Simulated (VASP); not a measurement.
# ZnH₂O₂: screened Coulomb integrals of an active space by constrained RPA

ZnH₂O₂, molecule in box, 5 atoms in the cell.

| Functional | Target states | Screened U within a state, mean (eV) | Screened U' between states, mean (eV) | Screened J (eV) | Bare U within a state, mean (eV) | Bare U' between states, mean (eV) | Time (s) |
|---|---|---|---|---|---|---|---|
| LDA | HOMO and LUMO | 7.98 | 6.01 | 0.16 | 11.84 | 7.52 | 432 |
| PBE | HOMO and LUMO | 7.90 | 5.85 | 0.14 | 11.75 | 7.27 | 373 |
| r2SCAN | HOMO and LUMO | 8.13 | 6.08 | 0.15 | 11.70 | 7.42 | 365 |
| PBE0 | HOMO-1 to LUMO | 8.85 | 6.02 | 0.33 | 12.51 | 7.00 | 365 |
| HSE06 | HOMO-1 to LUMO | 8.72 | 5.97 | 0.32 | 12.55 | 7.05 | 408 |

Limits: the periodic box is only 5.74 Å wide at its narrowest and no larger one was tried.

## Input of the first row

INCAR.step1:
```
SYSTEM = ZnH2O2
ENCUT = 420 ; PREC = Accurate
ISMEAR = -1 ; SIGMA = 0.02
LASPH = .TRUE. ; EDIFF = 1E-7
GGA = CA ; ALGO = Normal
NELM = 150 ; LWAVE = .TRUE.
LCHARG = .FALSE.
```

INCAR.step2, as INCAR.step1 but for:
```
- ALGO = Normal
- NELM = 150
+ ALGO = Exact
+ NELM = 1
+ NBANDS = 133
+ LOPTICS = .TRUE.
```

INCAR.step3:
```
SYSTEM = ZnH2O2
ENCUT = 420 ; PREC = Accurate
ISMEAR = -1 ; SIGMA = 0.02
LASPH = .TRUE. ; GGA = CA
ALGO = CRPA ; NBANDS = 136
ENCUTGW = 90 ; PRECFOCK = Fast
LOCALIZED_BASIS = BLOCH ; LWAVE = .FALSE.
LCHARG = .FALSE. ; NCRPA_BANDS = 13 14
NTARGET_STATES = 13 14
```

KPOINTS:
```
k-points
0
Gamma
  1 1 1
```

POSCAR:
```
ZnH2O2
1.0
    7.9900000000      0.0000000000      0.0000000000
    0.0000000000      5.7400000000      0.0000000000
    0.0000000000      0.0000000000      8.4300000000
O Zn H
2 1 2
Direct
    0.4180350400      0.4354965200      0.3055516100
    0.6117521900      0.4387543600      0.6814828000
    0.5128160200      0.4513850200      0.4944246700
    0.3127284100      0.5144860600      0.2966073600
    0.6872715900      0.5645034800      0.7033926400
```

Commands (each step's output is kept before the next begins):
```
cat potpaw_LDA.64/O_GW/POTCAR potpaw_LDA.64/Zn_GW/POTCAR potpaw_LDA.64/H_GW/POTCAR > POTCAR
cp INCAR.step1 INCAR
mpirun -np 4 vasp_std > vasp.out
cp INCAR.step2 INCAR
mpirun -np 4 vasp_std > vasp.out
cp INCAR.step3 INCAR
mpirun -np 4 vasp_std > vasp.out
```

Changes of the last row against the first:
```
(step 1)
- GGA = CA
+ GGA = PE
+ LHFCALC = True
+ HFSCREEN = 0.2
(step 2)
- GGA = CA
+ GGA = PE
+ LHFCALC = True
+ HFSCREEN = 0.2
(step 3)
- GGA = CA
- NCRPA_BANDS = 13 14
- NTARGET_STATES = 13 14
+ GGA = PE
+ LHFCALC = True
+ HFSCREEN = 0.2
+ NCRPA_BANDS = 12 13 14
+ NTARGET_STATES = 12 13 14
- cat potpaw_LDA.64/O_GW/POTCAR potpaw_LDA.64/Zn_GW/POTCAR potpaw_LDA.64/H_GW/POTCAR > POTCAR
+ cat potpaw_PBE.64/O_GW/POTCAR potpaw_PBE.64/Zn_GW/POTCAR potpaw_PBE.64/H_GW/POTCAR > POTCAR
```

VASP 6.6.1 took 432 s on 4 cores (Intel Xeon Platinum 8124M @ 3.00GHz (Skylake/Cascade Lake)), a shared host.
